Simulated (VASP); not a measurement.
The system is BiB2As.

```
CELL_PARAMETERS angstrom
1.81775 1.04948 5.96274
-1.81775 1.04948 5.96274
0.00000 -2.09896 5.96274
ATOMIC_POSITIONS crystal
As 0.00191 0.00191 0.00191
Bi 0.49922 0.49922 0.49922
B 0.63266 0.63266 0.63266
B 0.11620 0.11620 0.11620
```

The cell was built by a generator and needn't be a form met in nature.

Base run:

* Program: VASP 6.6.1
* Functional: PBE
* Potentials or basis: VASP PAW PBE potentials, release 64 (As, Bi_d, B)
* Cutoff: 520 eV
* k mesh: 6 × 6 × 6
* Occupations: gaussian, width 0.01 eV
* Spin: no spin polarisation

Its results: band gap on the k mesh 0.37 eV, indirect (least direct gap 0.54 eV); pressure 1.7 GPa; largest force 0.108 eV/Å.

Question: The run is repeated on the same cell with these changes: functional from PBE to r2SCAN; further incar settings from ALGO = Normal; EDIFF = 1e-07; NBANDS = 21 to ALGO = Normal; EDIFF = 1e-06; NBANDS = 21. What comes out?

Answer: Band gap on the k mesh 0.47 eV, indirect (least direct gap 0.66 eV); pressure -0.1 GPa; largest force 0.025 eV/Å.

Caveats: spin-orbit coupling is left out, which as a rule narrows the gap of such compounds by several tenths of an eV; the PAW data sets were made with another functional, which shifts forces and pressure a little (some runs).

A k mesh can miss the band edges.

Wall time of the runs with 4 atoms in the input: PBE single point, 61 s; r2SCAN single point, 3.5 min. They ran on one MPI rank of Intel Xeon Platinum 8488C (Sapphire Rapids). Launch command: `mpirun -np 1 vasp_std > vasp.out`. Each time covers all that its run computed. The hosts were shared, so the times are rough.
